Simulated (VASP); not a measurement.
OSZICAR of a VASP run on ZrO₂ (fluorite):

### OSZICAR
```
       N       E                     dE             d eps       ncg     rms          rms(c)
DAV:   1     0.214886925317E+03    0.21489E+03   -0.16174E+04   928   0.178E+03
DAV:   2    -0.265057177864E+02   -0.24139E+03   -0.23736E+03  1192   0.414E+02
DAV:   3    -0.352134498410E+02   -0.87077E+01   -0.86986E+01  1368   0.816E+01
DAV:   4    -0.354907753853E+02   -0.27733E+00   -0.27729E+00  1256   0.104E+01
DAV:   5    -0.354949385414E+02   -0.41632E-02   -0.41631E-02  1256   0.117E+00    0.301E+01
DAV:   6    -0.298764983850E+02    0.56184E+01   -0.30630E+01  1000   0.455E+01    0.129E+01
DAV:   7    -0.298337452259E+02    0.42753E-01   -0.11699E+00  1312   0.894E+00    0.778E+00
DAV:   8    -0.298018988586E+02    0.31846E-01   -0.14239E-01  1240   0.408E+00    0.427E-01
DAV:   9    -0.298006372926E+02    0.12616E-02   -0.20113E-02  1144   0.981E-01    0.286E-01
DAV:  10    -0.298009814047E+02   -0.34411E-03   -0.50334E-03  1032   0.717E-01    0.161E-01
DAV:  11    -0.298009531448E+02    0.28260E-04   -0.13468E-03  1112   0.329E-01    0.132E-01
DAV:  12    -0.298009134376E+02    0.39707E-04   -0.19061E-04  1080   0.118E-01    0.687E-03
DAV:  13    -0.298009138553E+02   -0.41769E-06   -0.10909E-05  1160   0.271E-02    0.421E-03
DAV:  14    -0.298009139708E+02   -0.11548E-06   -0.12865E-06   672   0.848E-03
   1 F= -.24112388E+02 E0= -.24112388E+02  d E =-.241124E+02
       N       E                     dE             d eps       ncg     rms          rms(c)
DAV:   1    -0.304417623861E+02   -0.64085E+00   -0.42929E+01  1088   0.718E+01    0.166E+01
DAV:   2    -0.293264369221E+02    0.11153E+01   -0.32167E+00  1096   0.166E+01    0.628E+00
DAV:   3    -0.291209270950E+02    0.20551E+00   -0.10670E+00  1440   0.910E+00    0.122E+00
DAV:   4    -0.291353613597E+02   -0.14434E-01   -0.48126E-02  1240   0.162E+00    0.109E+00
DAV:   5    -0.291515682415E+02   -0.16207E-01   -0.20641E-02  1488   0.759E-01    0.299E-01
DAV:   6    -0.291542313084E+02   -0.26631E-02   -0.28034E-03  1568   0.377E-01    0.974E-02
DAV:   7    -0.291544002725E+02   -0.16896E-03   -0.14051E-04  1512   0.112E-01    0.114E-02
DAV:   8    -0.291544097844E+02   -0.95119E-05   -0.88214E-06  1304   0.276E-02    0.396E-03
DAV:   9    -0.291544097139E+02    0.70485E-07   -0.60661E-07   632   0.633E-03
   2 F= -.23982208E+02 E0= -.23982208E+02  d E =0.130180E+00
       N       E                     dE             d eps       ncg     rms          rms(c)
DAV:   1    -0.302495831347E+02   -0.10952E+01   -0.20401E+01  1112   0.504E+01    0.109E+01
DAV:   2    -0.297780719092E+02    0.47151E+00   -0.17425E+00  1160   0.124E+01    0.463E+00
DAV:   3    -0.296576017683E+02    0.12047E+00   -0.43246E-01  1488   0.619E+00    0.596E-01
DAV:   4    -0.296630378881E+02   -0.54361E-02   -0.35976E-02  1328   0.144E+00    0.654E-01
DAV:   5    -0.296678049724E+02   -0.47671E-02   -0.42333E-03  1456   0.393E-01    0.362E-01
DAV:   6    -0.296713357043E+02   -0.35307E-02   -0.57108E-03  1496   0.506E-01    0.382E-02
DAV:   7    -0.296713300084E+02    0.56959E-05   -0.13822E-04  1016   0.102E-01    0.222E-02
DAV:   8    -0.296713383206E+02   -0.83122E-05   -0.11487E-05  1304   0.351E-02    0.271E-03
DAV:   9    -0.296713379436E+02    0.37694E-06   -0.12802E-06   816   0.868E-03
   3 F= -.24140533E+02 E0= -.24140533E+02  d E =-.281445E-01
```

Question: Which electronic solver shows in the log?

Answer: It is blocked Davidson (ALGO = Normal, or the opening steps of other solvers). The INCAR had ALGO = Normal.

Question: Can the final energy be trusted as converged?

Answer: Self-consistency was reached. It stopped with EDIFF = 1E-6, NELM = 100, NSW = 40 and EDIFFG = -0.02 after 3 ionic steps (PBEsol GGA, plane waves, VASP's PBE PAW potentials (set 64)). Energy and stress use the plane-wave basis of the starting cell.

The compound is ZrO2 in the fluorite structure, the high-temperature cubic form, which at ambient pressure is unstable at 0 K; there the monoclinic form is the stable one. This run relaxes the fluorite cell under an external pressure of 30 GPa, so the F lines in the log give the enthalpy, with the pressure–volume term, while the DAV lines give the energy without it. Symmetry was kept, so distortions that lower it aren't found.
